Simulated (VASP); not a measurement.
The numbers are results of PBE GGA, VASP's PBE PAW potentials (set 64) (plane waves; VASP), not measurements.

Input for VASP

### KPOINTS
```
kpoints
0
G
1 1 1
0 0 0
```

**INCAR**
```
# general
SYSTEM    =Cd32Te31
PREC      =Normal
ENCUT     =400   # plane-wave cut-off (eV)
LREAL     =Auto
LASPH     =.True.   # aspherical one-centre terms
ISYM      =0
NELECT    =571.0

# electronic loop
EDIFF     =1E-6   # SCF stop (eV)
NELM      =100
NELMIN    =4
ALGO      =Fast   # Davidson, then RMM-DIIS
LMAXMIX   =4

# smearing
ISMEAR    =0   # Gaussian
SIGMA     =0.05   # width (eV)

# functional
GGA       =PE

# spin
ISPIN     =2
MAGMOM    =63*0.0476
NUPDOWN   =3

# output
LWAVE     =.True.
LCHARG    =.False.
LORBIT    =11

# other
LHYPERFINE=.True.
```

POSCAR:
```
Cd32Te31
1
   13.2498873591     0.0000000000     0.0000000000
    0.0000000000    13.2498873591     0.0000000000
    0.0000000000     0.0000000000    13.2498873591
Cd Te
32 31
Direct
  0.5001146047   0.0005856665   0.0001240297
  0.7503336840   0.2499240249   0.9972405096
  0.7505039103   0.9964533239   0.2498321357
  0.0007295901   0.9992505104   0.9993846100
  0.2498383497   0.2503462636   0.9996950235
  0.5003807311   0.4997694224   0.9969408063
  0.7496262741   0.7502907304   0.9999670450
  0.2497949071   0.9998750694   0.2504462880
  0.4836866012   0.2335634371   0.2343393257
  0.7649174573   0.5154823098   0.2353189357
  0.5000482467   0.9966438652   0.5004881062
  0.7638684901   0.2366490960   0.5131739819
  0.7498022913   0.0003612380   0.7506446329
  0.9996067795   0.4999326340   0.0004533989
  0.2501020126   0.7499829379   0.9997861390
  0.0035924795   0.2495425269   0.2496956283
  0.2465832368   0.5000428143   0.2498688790
  0.4996968106   0.7539691362   0.2498418697
  0.9997925701   0.0009042953   0.5002083067
  0.2468400327   0.2501098578   0.5006949774
  0.4851241876   0.5155816368   0.5147412287
  0.7505139218   0.7537486363   0.5005424197
  0.2501999018   0.0000568537   0.7503957789
  0.5004334240   0.2497670690   0.7526900816
  0.7504904450   0.5000879600   0.7529860476
  0.0002084109   0.7501777681   0.2503593769
  0.0034537241   0.5002433305   0.5004418720
  0.2497806625   0.7505171343   0.4997085053
  0.9998944382   0.2504686272   0.7502278455
  0.2499900630   0.4995480665   0.7505150996
  0.5005466968   0.7500461377   0.7506468029
  0.0003709696   0.7500009320   0.7503884144
  0.6282224802   0.1241441679   0.1245382763
  0.8757692347   0.3719678655   0.1247113169
  0.8758551756   0.1242389630   0.3716506465
  0.1260476012   0.1246121721   0.1245322998
  0.3741428888   0.3780877425   0.1241740556
  0.6219335687   0.6261652111   0.1242536420
  0.8755215104   0.8740139294   0.1246296213
  0.3739553312   0.1238016261   0.3785922020
  0.8761128399   0.6260921887   0.3784039098
  0.6223031271   0.1241017133   0.6255486782
  0.8760493486   0.3780138314   0.6256994135
  0.8754475044   0.1249410810   0.8746182697
  0.1239737473   0.6253529481   0.1248865545
  0.3746088313   0.8763392211   0.1247553081
  0.1250561589   0.3748328680   0.3750875733
  0.3738406330   0.6263911611   0.3717980866
  0.6251621221   0.8749726956   0.3751170900
  0.1241177911   0.1249736659   0.6256381809
  0.3742679359   0.3722819637   0.6260135995
  0.6281254303   0.6262263113   0.6260849615
  0.8754788377   0.8763040468   0.6257252567
  0.3749799300   0.1252456691   0.8756676864
  0.6253638046   0.3749068280   0.8748478074
  0.8750683413   0.6253286695   0.8760596209
  0.1245529833   0.8754723571   0.3754975702
  0.1262479629   0.6253800027   0.6254702770
  0.3748115951   0.8738825890   0.6256248692
  0.1245993662   0.3753066135   0.8753162799
  0.3750980273   0.6249258645   0.8744026513
  0.6249381768   0.8755724825   0.8752077853
  0.1253438092   0.8748212381   0.8747664078
```

POTCAR, in this order: Cd Te (PBE.64 set). Program: vasp_gam. Read from the step before: WAVECAR.

The run wrote:

### OSZICAR
```
       N       E                     dE             d eps       ncg     rms          rms(c)
DAV:   1    -0.142816935459E+03   -0.14282E+03   -0.44859E-05  1520   0.164E-02    0.120E-02
RMM:   2    -0.142816932349E+03    0.31100E-05   -0.10581E-05  1416   0.655E-03    0.548E-03
RMM:   3    -0.142816931706E+03    0.64376E-06   -0.28357E-06  1119   0.218E-03    0.327E-03
RMM:   4    -0.142816931667E+03    0.38388E-07   -0.51448E-07   900   0.960E-04
   1 F= -.14281693E+03 E0= -.14279768E+03  d E =-.384991E-01  mag=     3.0000
```

### OUTCAR
```
------------------------ aborting loop because EDIFF is reached ----------------------------------------
  FORCE on cell =-STRESS in cart. coord.  units (eV):
  Direction    XX          YY          ZZ          XY          YZ          ZX
  --------------------------------------------------------------------------------------
  Total       13.8507817     13.8756957     13.8458533      0.0254156      0.1867140     -0.0494952
  in kB        9.5399985      9.5571585      9.5366040      0.0175055      0.1286030     -0.0340908
  external PRESSURE =       9.5445870 kB  Pullay stress =       0.0000000 kB
  volume of cell :     2326.14
      direct lattice vectors                 reciprocal lattice vectors
    13.249887359  0.000000000  0.000000000     0.075472340  0.000000000  0.000000000
     0.000000000 13.249887359  0.000000000     0.000000000  0.075472340  0.000000000
     0.000000000  0.000000000 13.249887359     0.000000000  0.000000000  0.075472340
 POSITION                                       TOTAL-FORCE (eV/Angst)
 -----------------------------------------------------------------------------------
      6.62646      0.00776      0.00164        -0.002371     -0.002981     -0.008511
      9.94184      3.31147     13.21332        -0.005353      0.009499      0.000965
      9.94409     13.20289      3.31025         0.000315      0.001640      0.003620
      0.00967     13.23996     13.24173         0.002986      0.001976     -0.006850
      3.31033      3.31706     13.24585        -0.008226      0.000951     -0.009124
      6.62999      6.62189     13.20935         0.003174      0.004752      0.008682
      9.93246      9.94127     13.24945         0.007041      0.007322     -0.009704
      3.30975     13.24823      3.31839        -0.015668     -0.007047      0.003529
      6.40879      3.09469      3.10497        -0.020824     -0.003565     -0.008787
     10.13507      6.83008      3.11795         0.008390     -0.001993      0.004232
      6.62558     13.20542      6.63141        -0.003798      0.002238      0.007010
     10.12117      3.13557      6.79950         0.003586     -0.014300      0.012222
      9.93480      0.00479      9.94596         0.016950     -0.002585     -0.012130
     13.24468      6.62405      0.00601         0.000808      0.001607     -0.003992
      3.31382      9.93719     13.24705        -0.006154      0.006655     -0.008921
      0.04760      3.30641      3.30844        -0.002389      0.002580      0.002981
      3.26720      6.62551      3.31073        -0.002257      0.007212      0.002791
      6.62093      9.99001      3.31038         0.001256     -0.011071     -0.000201
     13.24714      0.01198      6.62770         0.001743     -0.007464      0.005522
      3.27060      3.31393      6.63415        -0.004381     -0.000792      0.000806
      6.42784      6.83140      6.82026        -0.010792     -0.002298      0.016381
      9.94422      9.98708      6.63213         0.001597      0.000456      0.002135
      3.31512      0.00075      9.94266        -0.006156     -0.012965      0.004673
      6.63069      3.30939      9.97306         0.001501      0.003372      0.004571
      9.94391      6.62611      9.97698         0.001562     -0.001158      0.003087
      0.00276      9.93977      3.31723         0.010213      0.010357      0.009435
      0.04576      6.62817      6.63080        -0.009946     -0.003649     -0.006713
      3.30957      9.94427      6.62108        -0.007752      0.008591      0.008613
     13.24849      3.31868      9.94043         0.007468     -0.007019      0.008571
      3.31234      6.61896      9.94424        -0.007768      0.010395      0.001247
      6.63219      9.93803      9.94599        -0.013197      0.005880     -0.005732
      0.00492      9.93743      9.94256         0.007868      0.006074      0.003970
      8.32388      1.64490      1.65012         0.004303      0.000270     -0.008254
     11.60384      4.92853      1.65241        -0.001424      0.003662     -0.000928
     11.60498      1.64615      4.92433        -0.000857      0.001196     -0.003536
      1.67012      1.65110      1.65004        -0.003564     -0.006861     -0.006843
      4.95735      5.00962      1.64529         0.002899     -0.006410     -0.001713
      8.24055      8.29662      1.64635        -0.017045     -0.000987     -0.003223
     11.60056     11.58059      1.65133         0.006267      0.007526     -0.004882
      4.95487      1.64036      5.01630        -0.005686      0.001006     -0.000312
     11.60840      8.29565      5.01381         0.005674      0.001991     -0.001405
      8.24545      1.64433      8.28845         0.007474      0.004128      0.005450
     11.60756      5.00864      8.29045        -0.002948     -0.001685      0.003440
     11.59958      1.65546     11.58859         0.002913     -0.011123      0.001901
      1.64264      8.28586      1.65473         0.015595     -0.002267     -0.006374
      4.96352     11.61140      1.65299         0.000597     -0.005942     -0.013311
      1.65698      4.96649      4.96987        -0.003269      0.004908     -0.001212
      4.95335      8.29961      4.92628         0.001524     -0.000434     -0.009892
      8.28333     11.59329      4.97026         0.000831      0.009077     -0.003408
      1.64455      1.65589      8.28964         0.013976      0.001753      0.009033
      4.95901      4.93269      8.29461         0.009268     -0.001027     -0.004669
      8.32259      8.29743      8.29556         0.007930      0.002586     -0.000389
     11.60000     11.61093      8.29079        -0.000719      0.004017      0.008420
      4.96844      1.65949     11.60250         0.006069     -0.003191     -0.005378
      8.28600      4.96747     11.59163        -0.004797     -0.004191      0.007099
     11.59456      8.28553     11.60769         0.006266     -0.001998     -0.006905
      1.65031     11.59991      4.97530         0.001558     -0.000533     -0.011582
      1.67277      8.28621      8.28741        -0.009221     -0.004082      0.002482
      4.96621     11.57885      8.28946         0.000597      0.013223     -0.002499
      1.65093      4.97277     11.59784         0.004172     -0.007090     -0.003890
      4.97001      8.28020     11.58574        -0.001703      0.005182      0.012889
      8.28036     11.60124     11.59640        -0.001696     -0.014551      0.009048
      1.66079     11.59128     11.59056         0.005588     -0.000826      0.006466
 -----------------------------------------------------------------------------------
    total drift:                               -0.075725      0.072300      0.040496
  FREE ENERGIE OF THE ION-ELECTRON SYSTEM (eV)
  ---------------------------------------------------
  free  energy   TOTEN  =      -142.8169316672 eV

  energy  without entropy=     -142.7784326133  energy(sigma->0) =     -142.79768214

 total charge

# of ion       s       p       d       tot
------------------------------------------
    1        0.467   0.285   9.529  10.281
    2        0.474   0.286   9.529  10.288
    3        0.473   0.286   9.529  10.288
    4        0.469   0.281   9.530  10.280
    5        0.468   0.284   9.529  10.281
    6        0.473   0.286   9.529  10.288
    7        0.468   0.284   9.529  10.281
    8        0.467   0.285   9.529  10.281
    9        0.503   0.254   9.525  10.282
   10        0.504   0.252   9.525  10.281
   11        0.473   0.286   9.529  10.288
   12        0.505   0.249   9.525  10.279
   13        0.467   0.284   9.529  10.281
   14        0.467   0.285   9.529  10.281
   15        0.469   0.280   9.530  10.279
   16        0.473   0.287   9.529  10.288
   17        0.473   0.286   9.529  10.288
   18        0.473   0.286   9.529  10.288
   19        0.467   0.285   9.529  10.282
   20        0.474   0.286   9.529  10.288
   21        0.504   0.251   9.525  10.280
...
```
(Selected blocks of OUTCAR.)

The cell is charged, with a uniform compensating background.  The supercell is sampled at Γ alone, which is coarse: total energies, pressure and levels can be off, energies of defects by several tenths of an eV.

The cell is a supercell with a defect, built from CdTe (zinc blende): vac_Te, charge -1. NUPDOWN holds the total moment at 3 μB, a high-spin state and not the ground state: the highest filled spin-up level (2.97 eV) lies above the lowest empty spin-down level (2.14 eV).
